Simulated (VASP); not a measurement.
Energy against volume of Mg₂Si (antifluorite). Calculation: RPBE GGA, VASP's PBE PAW potentials (set 64) (plane waves; VASP 6.6.1). Settings: 520 eV cut-off, 6×6×6 Γ-centred mesh, Gaussian smearing of 0.050 eV, potentials Mg Si.

| V (Å³/atom) | E (eV/atom) |
|---|---|
| 21.343 | -2.75960 |
| 22.003 | -2.76245 |
| 22.663 | -2.75886 |
| 23.324 | -2.74976 |

**Question.** Fit these four points and predict the energy of the run at 20.683 Å³/atom.

**Answer.** A cubic in V^(−2/3), the third-order Birch-Murnaghan form, passes through the four points with V0 = 21.95 Å³/atom and B0 = 53 GPa, and gives -2.7492 eV/atom there. The run gave -2.7492 eV/atom, -0.1 meV/atom from the fit; all five points give B0 = 52 GPa.

The compound is Mg2Si in the antifluorite structure. It was relaxed first.
